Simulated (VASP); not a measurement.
The system is SiP2.

```
Si P
1.0
     4.77554    0.00000    0.00000
    -2.38777    4.13574    0.00000
     0.00000    0.00000    2.83902
Si P
1 2
Direct
  0.00000 0.00000 0.00000
  0.66667 0.33333 0.50000
  0.33333 0.66667 0.50000
```

The cell was built by a generator and needn't be a form met in nature.

```yaml
Program: VASP 6.6.1
Task: relaxation of cell and atoms
Functional: PBE
Potentials_or_basis: VASP PAW PBE potentials, release 64 (Si, P)
Cutoff: 520 eV
k_mesh: 5 × 5 × 7
Occupations: gaussian, width 0.15 eV
Spin: no spin polarisation
```

At the start: pressure -12.4 GPa; volume 18.69 Å³/atom.

Task: How do energy, volume and symmetry change on relaxing?

Result: Over 11 steps the energy falls by 253.4 meV/atom and the volume is 14.82 Å³/atom (-20.7 %); space group P6/mmm (No. 191, to 0.05 Å).

The path:
| step | energy change (eV) | largest force (eV/Å) | pressure (GPa) | volume (Å³) |
| --- | --- | --- | --- | --- |
| 1 | 0.0000 | 0.0000 | -12.36 | 56.07 |
| 2 | -0.5436 | 0.0000 | -1.89 | 45.16 |
| 3 | -0.5534 | 0.0000 | 0.13 | 43.84 |
| 4 | -0.6406 | 0.0000 | 1.28 | 43.47 |
| 5 | -0.7276 | 0.0000 | 4.52 | 42.64 |
| 6 | -0.7412 | 0.0000 | 3.25 | 42.92 |
| 7 | -0.7424 | 0.0000 | 3.53 | 42.85 |
| 8 | -0.7395 | 0.0000 | 0.40 | 44.49 |
| 9 | -0.7521 | 0.0000 | 2.00 | 43.60 |
| 10 | -0.7589 | 0.0000 | -0.75 | 44.81 |
| 11 | -0.7603 | 0.0000 | -0.01 | 44.46 |

Final structure:
```xyz
3
Lattice="4.5828 0.0000 0.0000 -2.2914 3.9688 0.0000 0.0000 0.0000 2.4446" Properties=species:S:1:pos:R:3 pbc="T T T"
Si    0.0000    0.0000    0.0000
P     2.2914    1.3229    1.2223
P     0.0000    2.6459    1.2223
```

Caveat: the volume moved by over 15 % at a fixed basis, so the end points are rough.

Timing: the PBE cell relaxation behind this (3 atoms in its input) took 15 s (wall time) on one MPI rank of Intel Xeon 6975P-C (Granite Rapids). Command: `mpirun -np 1 vasp_std > vasp.out`. The host was shared with other jobs, which can slow a run.
